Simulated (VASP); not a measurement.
Level: vdW-DF2, VASP's PBE PAW potentials (set 64) (plane waves; VASP).

A VASP calculation is set up with these files.

KPOINTS:
```
Automatic
0
Gamma
 8 8 5
0 0 0
```

INCAR:
```
SYSTEM = SiC
PREC = Accurate
ENCUT = 520
EDIFF = 1E-7
NELM = 100
ALGO = Normal
LREAL = .FALSE.
LASPH = .TRUE.
ISMEAR = 0
SIGMA = 0.05
GGA = ML
ZAB_VDW = -1.8867
LUSE_VDW = .TRUE.
AGGAC = 0.0
LWAVE = .FALSE.
LCHARG = .FALSE.
ISIF = 4
IBRION = 2
NSW = 30
EDIFFG = -0.01
```

### POSCAR
```
SiC
1
    1.5459890057    -2.6777312545     0.0000000000
    1.5459890057     2.6777312545     0.0000000000
    0.0000000000     0.0000000000     5.0807413308
Si C
2 2
Direct
  0.6666670000   0.3333330000   0.4997055745
  0.3333330000   0.6666670000   0.9997055745
  0.6666670000   0.3333330000   0.8752944255
  0.3333330000   0.6666670000   0.3752944255
```

POTCAR, in this order: Si C (PBE.64 set). Program: vasp_std.

### Question
What will the output report for the number of irreducible k-points (NKPTS), largest plane-wave count, number of space-group operations, FFT grid (NGX, NGY, NGZ)?

### Answer

| Property | Result |
|---|---|
| number of irreducible k-points (NKPTS) | 30 |
| largest plane-wave count | 1148 |
| number of space-group operations | 12 |
| FFT grid (NGX, NGY, NGZ) | 24 × 24 × 40 |

The compound is SiC in the wurtzite structure, the rare 2H polytype. This cell is one point of a volume scan, at 0.97 of the reference volume.
